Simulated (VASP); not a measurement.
A convergence study with VASP on FeO (rock salt, AFM-II order): one setting is varied, all else stays as given below, so the limit is that of these other settings. Each run relaxes cell and ions from the cell shown. The basis is that of the starting cell, so low cut-offs carry a Pulay error.

```
CELL_PARAMETERS angstrom
      4.33000     2.16500     2.16500
      2.16500     4.33000     2.16500
      2.16500     2.16500     4.33000
ATOMIC_POSITIONS crystal
  Fe 0.00000 0.00000 0.00000
  Fe 0.50000 0.50000 0.50000
  O  0.25000 0.25000 0.25000
  O  0.75000 0.75000 0.75000
```
Starting moments (μB, in the order of the record's atoms Fe Fe O O): 4.0 -4.0 0.0 0.0.

All values below come from PBE GGA, VASP's PBE PAW potentials (set 64) (plane waves; VASP 6.6.1). The tightest run used: 650 eV cut-off, 7×7×7 Γ-centred mesh, Gaussian smearing of 0.050 eV, potentials Fe O.

```tsv
setting	relaxed volume (Å³/atom)	E (eV/atom)	plane waves
ENCUT = 250	8.097	-8.2460	372
ENCUT = 300	8.806	-7.7267	501
ENCUT = 350	9.278	-7.5459	615
ENCUT = 400	9.549	-7.4978	749
```

Question: These are the cheaper rows. Estimate the results at ENCUT = 650, and how far the last row shown lies from them.

Answer: 
| quantity | tightest run | last row shown is off by |
|---|---|---|
| relaxed volume (Å³/atom) | 9.702 | -0.153 |
| E (eV/atom) | -7.4927 | -0.0052 |

Left out are rungs that failed or repeat a setting and relaxations that didn't move; long series are thinned to 24 rows.

The compound is FeO in the rock salt, AFM-II order structure. The spin order is the one that the start imposed; others were not tried in this run.
